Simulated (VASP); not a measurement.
Here is a VASP 6.6.1 calculation.

INCAR

```
  ALGO = Normal
  EDIFF = 1E-7
  ENCUT = 520
  ISIF = 2
  ISMEAR = -1
  LASPH = T
  LCHARG = F
  LMAXMIX = 4
  LREAL = F
  LWAVE = F
  NBANDS = 15
  NELM = 100
  PREC = Accurate
  SIGMA = 0.05
```

File KPOINTS:

```
k-points
0
Gamma
  7 7 7
```

File POSCAR:

```
CsRe
1.0
    0.0000000000      3.4223023900      3.4223023900
    3.4223023900      0.0000000000      3.4223023900
    3.4223023900      3.4223023900      0.0000000000
Cs Re
1 1
Direct
    0.2500000000      0.2500000000      0.2500000000
    0.5000000000      0.5000000000      0.5000000000
```

The input KPOINTS_OPT:

```
path GXWKGLUWLK,UX
10
line-mode
reciprocal
 0.0000000000  0.0000000000  0.0000000000  G
 0.5000000000  0.0000000000  0.5000000000  X

 0.5000000000  0.0000000000  0.5000000000  X
 0.5000000000  0.2500000000  0.7500000000  W

 0.5000000000  0.2500000000  0.7500000000  W
 0.3750000000  0.3750000000  0.7500000000  K

 0.3750000000  0.3750000000  0.7500000000  K
 0.0000000000  0.0000000000  0.0000000000  G

 0.0000000000  0.0000000000  0.0000000000  G
 0.5000000000  0.5000000000  0.5000000000  L

 0.5000000000  0.5000000000  0.5000000000  L
 0.6250000000  0.2500000000  0.6250000000  U

 0.6250000000  0.2500000000  0.6250000000  U
 0.5000000000  0.2500000000  0.7500000000  W

 0.5000000000  0.2500000000  0.7500000000  W
 0.5000000000  0.5000000000  0.5000000000  L

 0.5000000000  0.5000000000  0.5000000000  L
 0.3750000000  0.3750000000  0.7500000000  K

 0.6250000000  0.2500000000  0.6250000000  U
 0.5000000000  0.0000000000  0.5000000000  X
```

Potentials or basis: VASP PAW LDA potentials, release 64 (Cs_sv, Re).

Launch:

```bash
$ cat potpaw_LDA.64/Cs_sv/POTCAR potpaw_LDA.64/Re/POTCAR > POTCAR
$ mpirun -np 1 vasp_std > vasp.out
```

(1) Predict the pressure.

(2) Estimate the band gap along the path.

## Answers

(1) -4.0 GPa.

(2) none (metal or under the smearing width).

Caveat: spin-orbit coupling is left out, which moves the levels of the heavy elements.

Cost: the LDA band structure behind this (2 atoms in its input) took 68 s of wall time on one MPI rank of Intel Xeon Platinum 8259CL (Skylake/Cascade Lake). The host was shared, so the time is rough.
